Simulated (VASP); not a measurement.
```xyz
2
Lattice="0.0000 3.1200 3.1200 3.1200 0.0000 3.1200 3.1200 3.1200 0.0000" Properties=species:S:1:pos:R:3 pbc="T T T"
Sr     0.0000     0.0000     0.0000
Se     3.1200     3.1200     3.1200
```

These are r2SCAN meta-GGA, VASP's PBE PAW potentials (set 64) (plane waves; VASP 6.6.1) values and carry that method's errors. Settings: 520 eV cut-off, 7×7×7 Γ-centred mesh, Gaussian smearing of 0.050 eV, potentials Sr_sv Se.

**Question.** The ions, cell shape and volume are relaxed. Which structure does the run end with?

**Answer.** 
```xyz
2
Lattice="0.0000 3.1395 3.1395 3.1395 0.0000 3.1395 3.1395 3.1395 0.0000" Properties=species:S:1:pos:R:3 pbc="T T T"
Sr     0.0000     0.0000     0.0000
Se     3.1395     3.1395     3.1395
```
Space group Fm-3m (225), at a tolerance of 0.03 Å.

**Question.** How do energy and volume change from the first to the last step?

**Answer.** The energy (σ→0) changes by -1.5 meV/atom and the volume by +1.9 %, in 3 ionic steps.

The compound is SrSe in the rock salt structure. This run relaxes it. Symmetry was kept, so distortions that lower it aren't found.
